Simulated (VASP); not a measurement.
Calculation: PBE GGA, VASP's PBE PAW potentials (set 64) (plane waves; VASP 6.6.1).

VASP input:

**INCAR**
```
# general
SYSTEM  = RuAl(110) slab
PREC    = Normal
ENCUT   = 400
LREAL   = .FALSE.
LASPH   = .TRUE.

# electronic loop
EDIFF   = 1E-6
NELM    = 100
NELMIN  = 4
ALGO    = Normal
LMAXMIX = 4

# smearing
ISMEAR  = 1
SIGMA   = 0.1

# functional
GGA     = PE

# output
LWAVE   = .FALSE.
LCHARG  = .FALSE.
LORBIT  = 11
LVHAR   = .TRUE.

# other
LDIPOL  = .TRUE.
IDIPOL  = 3
DIPOL   = 0.5 0.5 0.5
```

### KPOINTS
```
Regular mesh
0
Gamma
9 7 1
```

### POSCAR
```
RuAl(110) slab
1
    3.0038679033     0.0000000000     0.0000000000
    0.0000000000     4.2481111789     0.0000000000
    0.0000000000     0.0000000000    25.6898478614
Al Ru
5 5
Direct
  0.5000000000   0.0000000000   0.3362403644
  0.5000000000   0.5000000000   0.4174841869
  0.5000000000   0.0000000000   0.5000000000
  0.5000000000   0.5000000000   0.5825158131
  0.5000000000   1.0000000000   0.6637596356
  0.0000000000   0.5000000000   0.3357457744
  1.0000000000   0.0000000000   0.4183953334
  0.0000000000   0.5000000000   0.5000000000
  0.0000000000   1.0000000000   0.5816046666
  0.0000000000   0.5000000000   0.6642542256
```

POTCAR, in this order: Al Ru_pv (PBE.64 set). Program: vasp_std. Read from the step before: WAVECAR.

What does the run give for the energy per atom (σ→0), band gap (on the k-mesh)?

The energy per atom (σ→0) is -6.772 eV/atom and the band gap (on the k-mesh) is none (metal, semimetal or under 0.01 eV).

### OSZICAR
```
       N       E                     dE             d eps       ncg     rms          rms(c)
DAV:   1    -0.677196675479E+02   -0.67720E+02   -0.51770E-04  2447   0.129E-01    0.104E-01
DAV:   2    -0.677237698275E+02   -0.41023E-02   -0.18055E-02  2532   0.784E-01    0.589E-01
DAV:   3    -0.677194594272E+02    0.43104E-02   -0.12520E-02  2648   0.750E-01    0.295E-02
DAV:   4    -0.677194997722E+02   -0.40345E-04   -0.18700E-04  2252   0.726E-02    0.113E-02
DAV:   5    -0.677195022168E+02   -0.24447E-05   -0.10632E-05  2304   0.207E-02    0.398E-03
DAV:   6    -0.677195026292E+02   -0.41235E-06   -0.60399E-07  1193   0.534E-03
   1 F= -.67719503E+02 E0= -.67718912E+02  d E =-.177078E-02
```

The cell is a thin slab with vacuum, built from RuAl (CsCl type): (110) face.
